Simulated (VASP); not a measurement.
```yaml
crystal:
  lattice:
    - [1.46242, -2.53299, -0.00633]
    - [1.46242, 2.53299, 0.00633]
    - [0.00000, 0.00712, 2.84838]
  atoms:
    - { symbol: W, position: [0.00000, 0.00000, 0.00000] }
    - { symbol: C, position: [0.33333, 0.66667, 0.50000] }
```

Level of theory: PBE GGA, VASP's PBE PAW potentials (set 64) (plane waves; VASP). Run with 600 eV cut-off, 14×14×12 Γ-centred mesh, first-order Methfessel-Paxton smearing of 0.10 eV, potentials W_sv C.

### Question
Give the stress tensor in GPa (positive for a compressed cell).

### Answer

```
-0.17   0.00   0.00
 0.00  -0.16  -1.51
 0.00  -1.51   0.62
```
The pressure is its mean diagonal, 0.10 GPa.

The compound is WC in the wc structure. This cell was strained or had an atom moved on purpose.
